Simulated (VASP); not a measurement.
# The low-index faces of Rb

Aim: compare the low-index faces of Rb at one level of theory.

Method: PBEsol; plane waves and PAW (Rb_pv), in VASP 6.6.1.

### Step 1. Set-up

It takes space group Im-3m (No. 229, cubic). Conventional cell: a = 5.590 Å, b = 5.590 Å, c = 5.590 Å, α = 90.00°, β = 90.00°, γ = 90.00°. Rb has 8 Rb at 4.84 Å nearest.

As a file:

```xyz
1
Lattice="-2.7950 2.7950 2.7950 2.7950 -2.7950 2.7950 2.7950 2.7950 -2.7950" Properties=species:S:1:pos:R:3 pbc="T T T"
Rb    0.0000    0.0000    0.0000
```

### Step 2. The bulk reference, job relaxation, k-mesh 10×10×10

The bulk crystal is relaxed first, so that the slabs are cut at this functional's lattice.

Input file INCAR:

```
SYSTEM = Rb
PREC = Accurate
ENCUT = 420
EDIFF = 1E-06
NELM = 120
ISMEAR = 1
SIGMA = 0.15
LREAL = .FALSE.
ALGO = Normal
GGA = PS
NBANDS = 9
LORBIT = 11
LWAVE = .FALSE.
LCHARG = .FALSE.
KPAR = 4
IBRION = 2
NSW = 30
ISIF = 3
EDIFFG = -0.01
POTIM = 0.4
```

Input file POSCAR:

```
Rb
1.0
   -2.7950000000      2.7950000000      2.7950000000
    2.7950000000     -2.7950000000      2.7950000000
    2.7950000000      2.7950000000     -2.7950000000
Rb
1
Direct
    0.0000000000      0.0000000000      0.0000000000
```

Input file KPOINTS:

```
Automatic mesh
0
Gamma
10 10 10
0 0 0
```

PAW data sets: Rb_pv (PBE family, release 64).

On the command line:

```bash
$ mpirun -np 4 vasp_std
```

The program printed:

```text
[banner, memory and clock lines left out]
running    4 mpi-ranks, on    1 nodes
 distrk:  each k-point on    1 cores,    4 groups
 distr:  one band on    1 cores,    1 groups

 POSCAR found type information on POSCAR Rb
 POSCAR found :  1 types and       1 ions
|                                                                             |
|               ----> ADVICE to this user running VASP <----                  |
|                                                                             |
|     You enforced a specific xc type in the INCAR file but a different       |
|     [... a line on the potential file left out ...]
|     I HOPE YOU KNOW WHAT YOU ARE DOING!                                     |
|                                                                             |

 LDA part: xc-table for (Slater+PW92), standard interpolation
 POSCAR, INCAR and KPOINTS ok, starting setup
 FFT: planning ... GRIDC
 FFT: planning ... GRID_SOFT
 FFT: planning ... GRID
 WAVECAR not read
 entering main loop
       N       E                     dE             d eps       ncg     rms          rms(c)
DAV:   1     0.913497639408E+01    0.91350E+01   -0.23257E+03   846   0.433E+02
DAV:   2    -0.953700350496E+00   -0.10089E+02   -0.10060E+02  1215   0.688E+01
DAV:   3    -0.100188778315E+01   -0.48187E-01   -0.48136E-01  1134   0.437E+00
DAV:   4    -0.100197787773E+01   -0.90095E-04   -0.90089E-04  1097   0.165E-01
DAV:   5    -0.100197814076E+01   -0.26303E-06   -0.26297E-06  1040   0.790E-03    0.168E+00
DAV:   6    -0.100166270697E+01    0.31543E-03   -0.16859E-03   997   0.240E-01    0.106E+00
DAV:   7    -0.100200917721E+01   -0.34647E-03   -0.38914E-03   928   0.368E-01    0.519E-02
DAV:   8    -0.100204655086E+01   -0.37374E-04   -0.11296E-04   922   0.741E-02    0.112E-02
DAV:   9    -0.100205298614E+01   -0.64353E-05   -0.79942E-06   967   0.191E-02    0.409E-03
DAV:  10    -0.100205275224E+01    0.23390E-06   -0.28288E-06   933   0.996E-03
   1 F= -.10020528E+01 E0= -.10014391E+01  d E =-.100205E+01
 curvature:   0.00 expect dE= 0.000E+00 dE for cont linesearch  0.000E+00
 trial: gam= 0.00000 g(F)=  0.159E-63 g(S)=  0.207E-04 ort = 0.000E+00 (trialstep = 0.100E+01)
 search vector abs. value=  0.207E-04
 bond charge predicted
       N       E                     dE             d eps       ncg     rms          rms(c)
DAV:   1    -0.100213286834E+01   -0.79882E-04   -0.14056E-03   857   0.231E-01    0.348E-02
DAV:   2    -0.100208906097E+01    0.43807E-04   -0.45653E-05   865   0.406E-02    0.160E-02
DAV:   3    -0.100207219243E+01    0.16869E-04   -0.43752E-05   896   0.406E-02    0.101E-02
DAV:   4    -0.100207253853E+01   -0.34610E-06   -0.40338E-07   725   0.339E-03
   2 F= -.10020725E+01 E0= -.10014577E+01  d E =-.197863E-04
[...]
3 F= -.10021093E+01 E0= -.10014908E+01  d E =-.565307E-04
[...]
4 F= -.10020769E+01 E0= -.10014508E+01  d E =-.241376E-04
 curvature:  -5.52 expect dE=-0.759E-04 dE for cont linesearch -0.759E-04
 ZBRENT: bracketing found
 ZBRENT: interpolating
 opt :   7.1011  next Energy=    -1.002101 (dE=-0.486E-04)
 bond charge predicted
       N       E                     dE             d eps       ncg     rms          rms(c)
DAV:   1    -0.100261759452E+01   -0.54089E-03   -0.11854E-02   851   0.670E-01    0.100E-01
DAV:   2    -0.100225585447E+01    0.36174E-03   -0.38121E-04   859   0.117E-01    0.462E-02
DAV:   3    -0.100211473785E+01    0.14112E-03   -0.36562E-04   892   0.117E-01    0.297E-02
DAV:   4    -0.100210988753E+01    0.48503E-05   -0.34162E-06  1007   0.960E-03    0.583E-03
DAV:   5    -0.100210985814E+01    0.29387E-07   -0.10400E-06   716   0.647E-03
   5 F= -.10021099E+01 E0= -.10014875E+01  d E =-.571059E-04
 curvature:  -1.78 expect dE=-0.249E-05 dE for cont linesearch -0.249E-05
 trial: gam= 0.00000 g(F)=  0.258E-63 g(S)=  0.140E-05 ort =-0.539E-05 (trialstep = 0.222E+01)
 search vector abs. value=  0.140E-05
 reached required accuracy - stopping structural energy minimisation
```

The job ended after 8.6 s (4 MPI ranks of AMD EPYC 9R45, shared host; peak memory 0.67 GiB).

The logs omit lines about the potential files and the build; timing stands in the text.

From OUTCAR (step 2):

```text
ion  position               nearest neighbor table
   1  0.000  0.000  0.000-

  LATTYP: Found a body centered cubic cell.
 ALAT       =     5.5900000000

 Subroutine GETGRP returns: Found 48 space group operations
 (whereof 48 operations were pure point group operations)

The static configuration has the point symmetry O_h .

 Found     47 irreducible k-points:

   k-points           NKPTS =     47   k-points in BZ     NKDIM =     47   number of bands    NBANDS=      9

   dimension x,y,z NGX =    32 NGY =   32 NGZ =   32
   dimension x,y,z NGXF=    64 NGYF=   64 NGZF=   64

   ENCUT  =  420.0 eV  30.87 Ry    5.56 a.u.   8.09  8.09  8.09*2*pi/ulx,y,z

   NELECT =       7.0000    total number of electrons

 k-points in reciprocal lattice and weights: Automatic mesh
   0.00000000  0.00000000  0.00000000       0.001
   0.10000000  0.00000000  0.00000000       0.012
   0.20000000  0.00000000  0.00000000       0.012
   0.30000000  0.00000000  0.00000000       0.012
   0.40000000  0.00000000  0.00000000       0.012
   0.50000000  0.00000000  0.00000000       0.006
   0.10000000  0.10000000  0.00000000       0.024
   0.20000000  0.10000000  0.00000000       0.048
   0.30000000  0.10000000  0.00000000       0.048
[...]
0.50000000  0.50000000  0.40000000       0.012
   0.50000000  0.50000000  0.50000000       0.001

 average (electrostatic) potential at core
       1 -17.4183

 E-fermi :  -1.0927

 k-point     1 :       0.0000    0.0000    0.0000
  band No.  band energies     occupation
      1     -13.9679      2.00000
      2     -13.9679      2.00000
      3     -13.9679      2.00000
      4      -3.1471      2.00000
      5       2.6325      0.00000
      6       2.6325      0.00000
      7       2.6325      0.00000
      8       3.6220      0.00000
      9       3.6220      0.00000

 k-point     2 :       0.1000    0.0000    0.0000
  band No.  band energies     occupation
      1     -13.9792      2.00000
      2     -13.9715      2.00000
      3     -13.9679      2.00000
      4      -3.0228      2.00000
      5       2.4392      0.00000
      6       2.4649      0.00000
      7       2.7500      0.00000
      8       3.3952      0.00000
      9       3.5786      0.00000

 k-point     3 :       0.2000    0.0000    0.0000
  band No.  band energies     occupation
      1     -14.0086      2.00000
      2     -13.9812      2.00000
      3     -13.9679      2.00000
      4      -2.6623      2.00000
      5       1.7877     -0.00000
      6       2.1179      0.00000
      7       3.0973      0.00000
      8       3.3756      0.00000
      9       3.5328      0.00000

  Total        0.0034801      0.0034801      0.0034801     -0.0000000      0.0000000      0.0000000
  in kB        0.0645475      0.0645475      0.0645475     -0.0000000      0.0000000      0.0000000
  external PRESSURE =       0.0645475 kB  Pullay stress =       0.0000000 kB

  energy-cutoff  :      420.00
  volume of cell :       86.38
      direct lattice vectors                 reciprocal lattice vectors
    -2.784758604  2.784758604  2.784758604     0.000000000  0.179548776  0.179548776
     2.784758604 -2.784758604  2.784758604     0.179548776  0.000000000  0.179548776
     2.784758604  2.784758604 -2.784758604     0.179548776  0.179548776  0.000000000

 POSITION                                       TOTAL-FORCE (eV/Angst)
 -----------------------------------------------------------------------------------
     -0.00000      0.00000      0.00000        -0.000000     -0.000000     -0.000000
 -----------------------------------------------------------------------------------
    total drift:                                0.000000      0.000000     -0.000000

  FREE ENERGIE OF THE ION-ELECTRON SYSTEM (eV)
  ---------------------------------------------------
  free  energy   TOTEN  =        -1.0021098581 eV

  energy  without entropy=       -1.0002429114  energy(sigma->0) =       -1.00148754

 reached required accuracy - stopping structural energy minimisation

 total charge
# of ion       s       p       d       tot
------------------------------------------
    1        0.149   5.950   0.014   6.112

[... 3 further parts left out ...]
```

CONTCAR:

```
Rb
   1.00000000000000
    -2.7847586041876733    2.7847586041876733    2.7847586041876733
     2.7847586041876733   -2.7847586041876733    2.7847586041876733
     2.7847586041876733    2.7847586041876733   -2.7847586041876733
  Rb
     1
Direct
     0.0000000000000000    0.0000000000000000    0.0000000000000000
```

This run has no spin polarisation. Its electron count is odd, so without a moment it is a metal by construction. The k-mesh is coarse for a metal. The PAW data sets were made with PBE, which is usual practice but a small mismatch for other functionals. The run keeps the 48 symmetry operations of its start, so it cannot find a distortion of lower symmetry.

The steps of the relaxation:

```csv
step,energy less that of the first step (eV),largest force (eV/Å),pressure (GPa),volume (Å³)
1,0.0000,0.0000,-0.02,87.34
2,0.0000,0.0000,-0.03,87.20
3,-0.0001,0.0000,-0.02,86.80
4,0.0000,0.0000,0.02,85.99
5,-0.0001,0.0000,0.01,86.38
```

```csv
"conventional cell, symmetrised",before,after,change
a (Å),5.590,5.570,-0.4 %
b (Å),5.590,5.570,-0.4 %
c (Å),5.590,5.570,-0.4 %
volume (Å³/atom),87.34,86.38,-1.1 %
```

Final coordinates:

```xyz
1
Lattice="-2.7848 2.7848 2.7848 2.7848 -2.7848 2.7848 2.7848 2.7848 -2.7848" Properties=species:S:1:pos:R:3 pbc="T T T"
Rb    0.0000    0.0000    0.0000
```

This step gave:

```
electronic cycles       : 29
electrons               : 7
free energy (TOTEN)     : -1.002 eV
energy at zero smearing : -1.001 eV
Fermi energy            : -1.093 eV
metallic                : yes
```

The run ended after 5 ionic steps, 0.000 eV below its first step, once forces and stress met EDIFFG = -0.01.

Energy at zero smearing: -1.00149 eV.

### Step 3. The bulk reference, job self-consistent run, k-mesh 12×12×12

Input file INCAR:

```
SYSTEM = Rb
PREC = Normal
ENCUT = 320
EDIFF = 1E-06
NELM = 120
ISMEAR = 1
SIGMA = 0.15
LREAL = .FALSE.
ALGO = Fast
GGA = PS
NBANDS = 9
LORBIT = 11
LWAVE = .FALSE.
LCHARG = .FALSE.
KPAR = 4
```

Input file POSCAR:

```
Rb
1.0
   -2.7847586042      2.7847586042      2.7847586042
    2.7847586042     -2.7847586042      2.7847586042
    2.7847586042      2.7847586042     -2.7847586042
Rb
1
Direct
    0.0000000000      0.0000000000      0.0000000000
```

Input file KPOINTS:

```
Automatic mesh
0
Gamma
12 12 12
0 0 0
```

On the command line:

```bash
$ mpirun -np 4 vasp_std
```

The program printed:

```text
[banner, memory and clock lines left out]
running    4 mpi-ranks, on    1 nodes
 distrk:  each k-point on    1 cores,    4 groups
 distr:  one band on    1 cores,    1 groups

 POSCAR found type information on POSCAR Rb
 POSCAR found :  1 types and       1 ions
 [... a notice as in an earlier step ...]

 LDA part: xc-table for (Slater+PW92), standard interpolation
 POSCAR, INCAR and KPOINTS ok, starting setup
 FFT: planning ... GRIDC
 FFT: planning ... GRID_SOFT
 FFT: planning ... GRID
 WAVECAR not read
 entering main loop
       N       E                     dE             d eps       ncg     rms          rms(c)
DAV:   1     0.780843739329E+01    0.78084E+01   -0.21303E+03  1304   0.352E+02
DAV:   2    -0.956208401341E+00   -0.87646E+01   -0.87370E+01  1811   0.613E+01
DAV:   3    -0.100381218129E+01   -0.47604E-01   -0.47572E-01  1685   0.421E+00
DAV:   4    -0.100393930692E+01   -0.12713E-03   -0.12711E-03  1630   0.202E-01
DAV:   5    -0.100393977496E+01   -0.46804E-06   -0.46797E-06  1706   0.104E-02    0.171E+00
RMM:   6    -0.100357162540E+01    0.36815E-03   -0.11898E-03  1306   0.210E-01    0.106E+00
RMM:   7    -0.100386738569E+01   -0.29576E-03   -0.32541E-03  1351   0.360E-01    0.505E-02
RMM:   8    -0.100392164703E+01   -0.54261E-04   -0.16896E-04  1639   0.104E-01    0.103E-02
RMM:   9    -0.100392360101E+01   -0.19540E-05   -0.22323E-05  1704   0.419E-02    0.450E-03
RMM:  10    -0.100392399756E+01   -0.39655E-06   -0.31904E-06  1618   0.156E-02
   1 F= -.10039240E+01 E0= -.10035496E+01  d E =-.112317E-02
```

The job ended after 2.4 s (4 MPI ranks; peak memory 0.49 GiB; 7.5 s of CPU time).

From OUTCAR (step 3):

```text
  LATTYP: Found a body centered cubic cell.
 ALAT       =     5.5695172084

The static configuration has the point symmetry O_h .

 Found     72 irreducible k-points:

   k-points           NKPTS =     72   k-points in BZ     NKDIM =     72   number of bands    NBANDS=      9

   dimension x,y,z NGX =    24 NGY =   24 NGZ =   24
   dimension x,y,z NGXF=    48 NGYF=   48 NGZF=   48

   ENCUT  =  320.0 eV  23.52 Ry    4.85 a.u.   7.04  7.04  7.04*2*pi/ulx,y,z

   NELECT =       7.0000    total number of electrons

 E-fermi :  -1.1044

 k-point     1 :       0.0000    0.0000    0.0000
  band No.  band energies     occupation
      1     -13.9673      2.00000
      2     -13.9673      2.00000
      3     -13.9673      2.00000
      4      -3.1468      2.00000
      5       2.6329      0.00000
      6       2.6329      0.00000
      7       2.6329      0.00000
      8       3.6222      0.00000
      9       3.6222      0.00000

 k-point     2 :       0.0833    0.0000    0.0000
  band No.  band energies     occupation
      1     -13.9752      2.00000
      2     -13.9698      2.00000
      3     -13.9673      2.00000
      4      -3.0603      2.00000
      5       2.5060      0.00000
      6       2.5125      0.00000
      7       2.7146      0.00000
      8       3.4361      0.00000
      9       3.5901      0.00000

  Total       -0.0008723     -0.0008723     -0.0008723     -0.0000000      0.0000000     -0.0000000
  in kB       -0.0161793     -0.0161793     -0.0161793     -0.0000000      0.0000000     -0.0000000
  external PRESSURE =      -0.0161793 kB  Pullay stress =       0.0000000 kB

  energy-cutoff  :      320.00
  volume of cell :       86.38
      direct lattice vectors                 reciprocal lattice vectors
    -2.784758604  2.784758604  2.784758604     0.000000000  0.179548776  0.179548776
     2.784758604 -2.784758604  2.784758604     0.179548776  0.000000000  0.179548776
     2.784758604  2.784758604 -2.784758604     0.179548776  0.179548776  0.000000000

 POSITION                                       TOTAL-FORCE (eV/Angst)
 -----------------------------------------------------------------------------------
      0.00000      0.00000      0.00000         0.000000      0.000000      0.000000
 -----------------------------------------------------------------------------------
    total drift:                               -0.000000      0.000000      0.000000

  FREE ENERGIE OF THE ION-ELECTRON SYSTEM (eV)
  ---------------------------------------------------
  free  energy   TOTEN  =        -1.0039239976 eV

  energy  without entropy=       -1.0028008246  energy(sigma->0) =       -1.00354961

 total charge
# of ion       s       p       d       tot
------------------------------------------
    1        0.149   5.949   0.014   6.111

[... 2 parts as in an earlier step ...]

[... 6 further parts left out ...]
```

Numbers from this step:

```
electronic cycles       : 10
free energy (TOTEN)     : -1.004 eV
energy at zero smearing : -1.004 eV
Fermi energy            : -1.104 eV
```

Energy at zero smearing: -1.00355 eV.

The run ends at a pressure of 0.00 GPa.

[end of part 1 of 4]

[Lines on the potential files, build, host, timing and source positions are cut from VASP's logs without a mark.]

[Logs are printed without paths, hosts, clocks, repeated set-up lines and the standing remarks that a program may print on its own settings, such as how far it seeks lower states.]

[Hosts, paths, dates, database ids (printed as entryN), source tags and the programs' standing remarks are cut or masked in the printed files.]

[Runs that stopped without an error message from VASP are left out.]

[In band tables of VASP the shares of atoms and orbitals are scaled to a sum of 1 inside the atoms' spheres.]
